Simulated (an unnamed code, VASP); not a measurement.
**Hf (Hf strained to the junction's net): VASP beside the unnamed code**

One calculation is typed for both programs; each brings its own data sets. How far apart do they land? The structure shown is the end of the unnamed-code relaxation below.

Main program and level: unnamed code; plane waves, with VASP 6.6.1 beside it; PBE.

## (1) The structure

The structure is hexagonal, space group P6_3/mmc (No. 194). The conventional cell has a = 3.062 Å, b = 3.062 Å, c = 5.247 Å, α = 90.00°, β = 90.00°, γ = 120.00°. Nearest to Hf lie 12 Hf at 3.06 to 3.16 Å.

## (2) the unnamed code: relaxation, PBE

The unnamed code runs on its default PAW (the set named soft_2) files.

This run makes the geometry at which the two programs are then compared.

Contents of input.yaml:

```yaml
crystal:
  lattice:
    - [3.062, 0.0, 0.0]
    - [-1.531, 2.6517697864, 0.0]
    - [0.0, 0.0, 5.202446875]
  atoms:
    - { symbol: Hf, position: [0.0, 0.0, 0.0] }
    - { symbol: Hf, position: [0.3333333333, 0.6666666667, 0.5] }
kpoints:
  mp_grid: { grid: [12, 12, 6] }
scf:
  occupations: { method: fermi_dirac, width: 0.1 }
  max_iter: 150
hamiltonian:
  xc: pbe
relax:
  f_tol: 0.01
  max_steps: 40
  cell: { fix: [a, b, angles] }
```

Started as:

```sh
dft run input.yaml --threads 4 --pin off --max-ram 10240MiB --backend cpu --events-out ev --progress --plain --runs-dir out
```

Numbers of over 12 decimals in the logs are rounded to 6 here.

What it wrote:

```text
Engine: dft, aarch64-unknown-linux-gnu
Pseudopotentials: kind: paw
Pseudopotential: Hf, paw, valence charge 26, recommended cutoff 420 eV (normal), Hf.paw
Functional definition: PBE
  parameter kappa = 0.804
  parameter beta = 0.066725
  exchange = pbe_x(kappa = kappa, mu = beta*pi^2/3)
  correlation = pbe_c(beta = beta)
Crystal: 2 atoms, lattice volume = 42.242 Å³
Basis set: ecut = 420 eV, 821 PW (Γ), exchange–correlation on 48×48×72 points (8 copies of the dense FFT grid, shifted against one another)
Bands: 32, of which v1, the nominal top of the filled ones, is band 26 counted from 1 (25 counted from 0)
Symmetry: 24 space group operations
Space group: P63/mmc (ITA 194), of the structure as read, at distance tolerance 3.5e-5 Å
k-points: 76 of 864
Non-local potential: Hf, projectors of the file, l = 0: 3, l = 1: 2, l = 2: 2, l = 3: 3
PAW form: soft (Blöchl's): semilocal exchange-correlation on the pseudo side does not see the compensation charge
PAW one-centre angular grid: Hf, 590 points (default); XC on 64 Gauss nodes
Initial density: superposition of atomic densities (neutral atoms: chi_scale 0, normalization atom), corrected by the library's trained network
Initial wavefunctions: pseudopotential atomic-orbital guess
Functional: x = pbe(κ = 0.804, μ = 0.219515), c = pbe(β = 0.066725)
SCF iter   1: F=—  HF=-31442.628196 eV  |F-HF|=—  |Δ(HF+E_count)|=         —  Δρ=3.04e-3  dr2=1.84e-3  ethr=1.77e-3  ⟨swp⟩=4.6  Hψ=8069  notcnv=0
preconditioner: auto → Kerker (q_TF=auto, 2.824 Å⁻¹)  [metal: Δε(μ)=0.050 eV  Ē_g=17.592 eV  σ=0.100 eV  W_gap=0.12  n_scr=22 (ndim 8)  ℏωp=39.6 eV  f_vac=0.000  D(μ)=1.73/eV (n_scr^D=22)]
SCF iter   2: F=—  HF=-31442.628165 eV  |F-HF|=—  |Δ(HF+E_count)|=   3.07e-5  Δρ=1.90e-3  dr2=7.95e-4  ethr=3.54e-6  ⟨swp⟩=2.1  Hψ=3840  notcnv=0
SCF iter   3: F=—  HF=-31442.628321 eV  |F-HF|=—  |Δ(HF+E_count)|=   1.56e-4  Δρ=3.63e-4  dr2=5.26e-5  ethr=1.53e-6  ⟨swp⟩=2.0  Hψ=3811  notcnv=0
SCF iter   4: F=—  HF=-31442.628265 eV  |F-HF|=—  |Δ(HF+E_count)|=   5.62e-5  Δρ=2.06e-4  dr2=9.40e-6  ethr=1.01e-7  ⟨swp⟩=2.1  Hψ=4422  notcnv=0
SCF iter   5: F=—  HF=-31442.628290 eV  |F-HF|=—  |Δ(HF+E_count)|=   2.53e-5  Δρ=4.48e-5  dr2=3.98e-7  ethr=1.81e-8  ⟨swp⟩=2.9  Hψ=4476  notcnv=0
SCF iter   6: F=-31442.628290 eV  HF=-31442.628290 eV  |F-HF|=9.82e-11  |Δ(HF+E_count)|=   3.02e-7  Δρ=1.12e-5  dr2=2.65e-8  ethr=1.92e-10  ⟨swp⟩=5.3  Hψ=9760  notcnv=0
SCF 1 converged in 6 iterations: F = -31442.628290 eV  dr2 = 2.65e-8
  greatest PAW one-centre occupation: 0.998 electrons in one spin orbital (limit 2), on the Hf atom at site 1 (counted from 0), in its partial waves of l = 0
relax step   1: F+E_penalty+E_count = -31442.62829028 eV  Δ(F+E_penalty+E_count) = +0.000e0 eV  max|allowed force component| = 1.850e-17 eV/Å  Δτ_max = 0.0000 Å  P = +7.755 GPa  Ω = 42.242 Å³  fix = [a, b, alpha, beta, gamma]  reactions: a +10.818, b +10.818 GPa  (6 SCF iters, dr2 threshold 1.00e-7 eV, accepted)
[...]
relax step   2: F+E_penalty+E_count = -31442.62863967 eV  Δ(F+E_penalty+E_count) = -3.494e-4 eV  max|allowed force component| = 1.434e-16 eV/Å  Δτ_max = 0.0000 Å  P = +5.843 GPa  Ω = 42.892 Å³  energy of the carried Pulay correction = -1.964e-4 eV  fix = [a, b, alpha, beta, gamma]  reactions: a +9.419, b +9.419 GPa  (5 SCF iters, dr2 threshold 2.00e-7 eV, accepted)
[...]
relax step   3: F+E_penalty+E_count = -31442.62995132 eV  Δ(F+E_penalty+E_count) = -1.312e-3 eV  max|allowed force component| = 3.053e-16 eV/Å  Δτ_max = 0.0000 Å  P = +6.678 GPa  Ω = 42.603 Å³  energy of the carried Pulay correction = -1.093e-4 eV  fix = [a, b, alpha, beta, gamma]  reactions: a +10.037, b +10.037 GPa  (5 SCF iters, dr2 threshold 2.00e-7 eV, accepted)
[...]
relax step   4: F+E_penalty+E_count = -31442.63006529 eV  Δ(F+E_penalty+E_count) = -1.140e-4 eV  max|allowed force component| = 3.007e-16 eV/Å  Δτ_max = 0.0000 Å  P = +6.678 GPa  Ω = 42.603 Å³  fix = [a, b, alpha, beta, gamma]  reactions: a +10.037, b +10.037 GPa  stress off target by 3.81e-2 GPa on what of the cell is left free  SCF on the basis re-selected at this cell (its energy is not comparable with the rows above)  (5 SCF iters)
basis re-selected at this cell: Δ(F+E_penalty+E_count) = -1.140e-4 eV, ΔP = +0.000 GPa vs the last step (what re-selecting the basis moved, of the pressure what is left beyond the Pulay correction that the steps carried, after the strain that the cell walked since its last selection, with what the two solves' SCF thresholds leave and, on support functions, any second-order correction that the steps lacked; it is no m [...]
SCF converged after 5 iterations
Free energy (F): -31442.630065 eV
Harris-Foulkes:  -31442.630065 eV  (|F-HF|=7.28e-12)
Internal energy: -31442.567884 eV  (E = F + TS)
E sigma→0 (E₀):  -31442.598975 eV
Entropy (-TS):   -0.062181 eV (-31.091 meV/atom)
Fermi energy:    20.942465 eV
--- Per-component energies (eV) ---
  E_band       = 135.147745
  E_kinetic    = 853.016552
  E_local      = -9883.961031  (includes V_loc(G=0)·N_el)
  E_nonlocal   = -2488.207490
  E_hartree    = 4673.760900
  E_xc         = -601.885481
  E_vxc        = -534.594191  (∫ρ·V_xc dr)
  E_paw        = -13856.689805  (= ΣΔE_a)
  E_vpaw       = 2841.372030  (= ΣTr[D̂ρ^β])
  E_aug_tail   = -0.000003  (compensation charges beyond the density's cutoff)
  E_ewald      = -10138.601527
  E_smearing   = -0.062181  (= −TS)
  E_closure    = -0.000000  (closes the sum)
  Σ components = -31442.630065   (vs F -31442.630065, Δ=0.00e0)
--- Forces (eV/Å), atoms counted from 1 ---
  atom   1  Hf     0.00000000    -0.00000000     0.00000000
  atom   2  Hf    -0.00000000     0.00000000    -0.00000000
  max |Σ_I F_I| component: 2.78e-17 eV/Å
--- Stress (GPa, compression-positive) ---
       10.036770       0.000000       0.000000
        0.000000      10.036770      -0.000000
        0.000000      -0.000000      -0.038106
  P = ⅓ Tr σ = 6.6785 GPa (66.785 kbar)
--- Relaxed structure (3 steps of the walk, 3 accepted, 1 SCFs on fresh bases) ---
  F+E_penalty+E_count = -31442.63006529 eV   max|allowed force component| = 3.007e-16 eV/Å   (the final SCF, on the basis selected at the relaxed cell)
  cell:  # Å, volume = 42.6029 Å³
    - [3.062000, 0, 0]
    - [-1.531000, 2.651770, 0]
    - [0, 0, 5.246840]
  atoms:
    - { symbol: Hf, position: [9.25185853962003e-18, -5.08852219630634e-17, 0] }
    - { symbol: Hf, position: [0.333333, 0.666667, 0.5] }
```

It took 4.8 s on 4 threads of Arm Neoverse V2, shared host; peak memory 0.4 GiB.

The column dr2 measures how far the density is from self-consistency, as an energy; F and HF (Harris–Foulkes) agree once it is small.

## (3) VASP: single point, PBE

The same cell, functional, mesh and smearing now go to VASP, with its own data sets.

Lines of VASP's logs that name or quote its potential files are left out.

Contents of INCAR:

```
SYSTEM = Hf
PREC = Accurate
ENCUT = 500
EDIFF = 1E-06
NELM = 120
ISMEAR = -1
SIGMA = 0.1
LREAL = .FALSE.
ALGO = Normal
GGA = PE
NBANDS = 16
LASPH = .TRUE.
LORBIT = 11
LWAVE = .FALSE.
LCHARG = .FALSE.
ISIF = 2
GGA_COMPAT = .FALSE.
```

Contents of POSCAR:

```
Hf
1.0
    3.0620000000      0.0000000000      0.0000000000
   -1.5310000000      2.6517697864      0.0000000000
    0.0000000000      0.0000000000      5.2468402459
Hf
2
Direct
    0.0000000000      0.0000000000      0.0000000000
    0.3333333333      0.6666666667      0.5000000000
```

Contents of KPOINTS:

```
Automatic mesh
0
Gamma
12 12 6
0 0 0
```

Potentials, in the order of the species: Hf_pv (PBE family, release 64).

Started as:

```sh
mpirun -np 1 vasp_std
```

What it wrote:

```text
[banner, memory and clock lines left out]
running    1 mpi-ranks, on    1 nodes
 distrk:  each k-point on    1 cores,    1 groups
 distr:  one band on    1 cores,    1 groups

 POSCAR found type information on POSCAR Hf
 POSCAR found :  1 types and       2 ions
 LDA part: xc-table for (Slater+PW92), standard interpolation
 POSCAR, INCAR and KPOINTS ok, starting setup
 FFT: planning ... GRIDC
 FFT: planning ... GRID_SOFT
 FFT: planning ... GRID
 WAVECAR not read
 entering main loop
       N       E                     dE             d eps       ncg     rms          rms(c)
DAV:   1     0.478142322661E+02    0.47814E+02   -0.10952E+04  2432   0.115E+03
DAV:   2    -0.188074494103E+02   -0.66622E+02   -0.65384E+02  3200   0.251E+02
DAV:   3    -0.203845356393E+02   -0.15771E+01   -0.15696E+01  3248   0.268E+01
DAV:   4    -0.203961008721E+02   -0.11565E-01   -0.11564E-01  2976   0.284E+00
DAV:   5    -0.203962416426E+02   -0.14077E-03   -0.14077E-03  3304   0.255E-01    0.664E+01
DAV:   6    -0.199319066814E+02    0.46433E+00   -0.42288E-01  2856   0.453E+00    0.395E+01
DAV:   7    -0.197690447355E+02    0.16286E+00   -0.72345E-01  2896   0.569E+00    0.184E+00
DAV:   8    -0.197601826103E+02    0.88621E-02   -0.46215E-02  2776   0.150E+00    0.388E-01
DAV:   9    -0.197602943103E+02   -0.11170E-03   -0.10152E-03  3376   0.236E-01    0.190E-01
DAV:  10    -0.197602819315E+02    0.12379E-04   -0.51477E-05  2864   0.523E-02    0.223E-01
DAV:  11    -0.197602864048E+02   -0.44733E-05   -0.63491E-06  3040   0.193E-02    0.724E-03
DAV:  12    -0.197602863021E+02    0.10269E-06   -0.32555E-07  1552   0.422E-03
   1 F= -.19760286E+02 E0= -.19729168E+02  d E =-.622368E-01
```

From OUTCAR (step 3):

```text
ion  position               nearest neighbor table
   1  0.000  0.000  0.000-   2 3.16   2 3.16   2 3.16   2 3.16   2 3.16   2 3.16
   2  0.333  0.667  0.500-   1 3.16   1 3.16   1 3.16   1 3.16   1 3.16   1 3.16

  LATTYP: Found a hexagonal cell.
 ALAT       =     3.0620000000
 C/A-ratio  =     1.7135337185

 Subroutine GETGRP returns: Found 24 space group operations
 (whereof 12 operations were pure point group operations)

The static configuration has the point symmetry D_3h.
 The point group associated with its full space group is D_6h.

 Found     76 irreducible k-points:

   k-points           NKPTS =     76   k-points in BZ     NKDIM =     76   number of bands    NBANDS=     16

   dimension x,y,z NGX =    24 NGY =   24 NGZ =   40
   dimension x,y,z NGXF=    48 NGYF=   48 NGZF=   80

   ENCUT  =  500.0 eV  36.75 Ry    6.06 a.u.   5.58  5.58  9.57*2*pi/ulx,y,z

   NELECT =      20.0000    total number of electrons

 k-points in reciprocal lattice and weights: Automatic mesh
   0.00000000  0.00000000  0.00000000       0.001
   0.08333333 -0.00000000  0.00000000       0.007
   0.16666667 -0.00000000  0.00000000       0.007
   0.25000000 -0.00000000  0.00000000       0.007
   0.33333333 -0.00000000  0.00000000       0.007
   0.41666667 -0.00000000  0.00000000       0.007
   0.50000000 -0.00000000  0.00000000       0.003
   0.08333333  0.08333333  0.00000000       0.007
   0.16666667  0.08333333  0.00000000       0.014
[...]
0.33333333  0.25000000  0.50000000       0.014
   0.33333333  0.33333333  0.50000000       0.002

 average (electrostatic) potential at core
       1 -36.8493       2 -36.8493

 E-fermi :   5.2065

 k-point     1 :       0.0000    0.0000    0.0000
  band No.  band energies     occupation
    ...
      4     -24.7960      2.00000
      5     -24.7001      2.00000
      6     -24.7001      2.00000
      7      -2.2818      2.00000
      8       1.1886      2.00000
      9       5.4331      0.18788
     10       5.9520      0.00116
     11       6.6237      0.00000
     12       6.6237      0.00000
     13       7.2882      0.00000
    ...

 k-point     2 :       0.0833   -0.0000    0.0000
  band No.  band energies     occupation
    ...
      5     -24.7612      2.00000
      6     -24.7101      2.00000
      7      -2.0445      2.00000
      8       1.4404      2.00000
      9       5.1870      1.09689
     10       5.8136      0.00461
     11       6.6077      0.00000
     12       6.8516      0.00000
     13       7.0271      0.00000
     14       7.5104      0.00000
    ...

 k-point     3 :       0.1667   -0.0000    0.0000
  band No.  band energies     occupation
    ...
      6     -24.7383      2.00000
      7      -1.3748      2.00000
      8       2.1091      2.00000
      9       4.5932      1.99567
     10       5.2857      0.62340
     11       6.3046      0.00003
     12       7.0774      0.00000
     13       7.5215      0.00000
     14       7.5368      0.00000
     15       7.9652      0.00000
    ...

  Total        2.5625924      2.5625924     -0.1405771      0.0000000     -0.0000000      0.0000000
  in kB       96.3720870     96.3720870     -5.2867188      0.0000000     -0.0000000      0.0000000
  external PRESSURE =      62.4858184 kB  Pullay stress =       0.0000000 kB

  energy-cutoff  :      500.00
  volume of cell :       42.60
      direct lattice vectors                 reciprocal lattice vectors
     3.062000000  0.000000000  0.000000000     0.326583932  0.188553321  0.000000000
    -1.531000000  2.651769786  0.000000000     0.000000000  0.377106642  0.000000000
     0.000000000  0.000000000  5.246840246     0.000000000  0.000000000  0.190590899

 POSITION                                       TOTAL-FORCE (eV/Angst)
 -----------------------------------------------------------------------------------
      0.00000      0.00000      0.00000         0.000000     -0.000000      0.000000
     -0.00000      1.76785      2.62342        -0.000000      0.000000      0.000000
 -----------------------------------------------------------------------------------
    total drift:                                0.000000     -0.000000     -0.000000

  FREE ENERGIE OF THE ION-ELECTRON SYSTEM (eV)
  ---------------------------------------------------
  free  energy   TOTEN  =       -19.7602863021 eV

  energy  without entropy=      -19.6980494629  energy(sigma->0) =      -19.72916788

 total charge
# of ion       s       p       d       tot
------------------------------------------
    1        0.405   6.401   1.623   8.430
    2        0.405   6.401   1.623   8.430
--------------------------------------------------
tot          0.810  12.802   3.247  16.859

[... 3 further parts left out ...]
```

Harder data sets than Hf_pv exist (the GW ones), and pressures, volumes and forces can shift noticeably with them.

## (4) Side by side

Known differences besides the potentials themselves: the data sets hold 52 valence electrons in the unnamed code (on its default PAW (the set named soft_2) files) and 20 in VASP; the cutoff is 420 eV in the unnamed code and 500 eV in VASP; the unnamed code's pressure holds a Pulay correction, VASP's none. Total energies have different zeros and are not compared.

The two programs side by side:

| quantity | unnamed code | VASP | difference |
| --- | --- | --- | --- |
| pressure (GPa) | 6.68 | 6.25 | +0.43 |

## (5) Summary of results

| Item | Value |
| --- | --- |
| difference in pressure (single point, PBE) | 0.43 GPa |

The difference in pressure is 0.43 GPa (single point, PBE), within the 1 GPa picked in this series as the mark of a large difference. The data sets hold unlike numbers of valence electrons (52 in the unnamed code and 20 in VASP), so part of the differences may come from the potentials. Such differences can come from data sets, numerical settings and the points named under the comparisons, not from the functional's error against experiment.

[Lines on the potential files, build, host, timing and source positions are cut from VASP's logs without a mark.]

[Logs are printed without paths, hosts, clocks, repeated set-up lines and the standing remarks that a program may print on its own settings, such as how far it seeks lower states.]

[Hosts, paths, dates, database ids (printed as entryN), source tags and the programs' standing remarks are cut or masked in the printed files.]

[VASP runs that did not converge can be left out without a line of their own.]
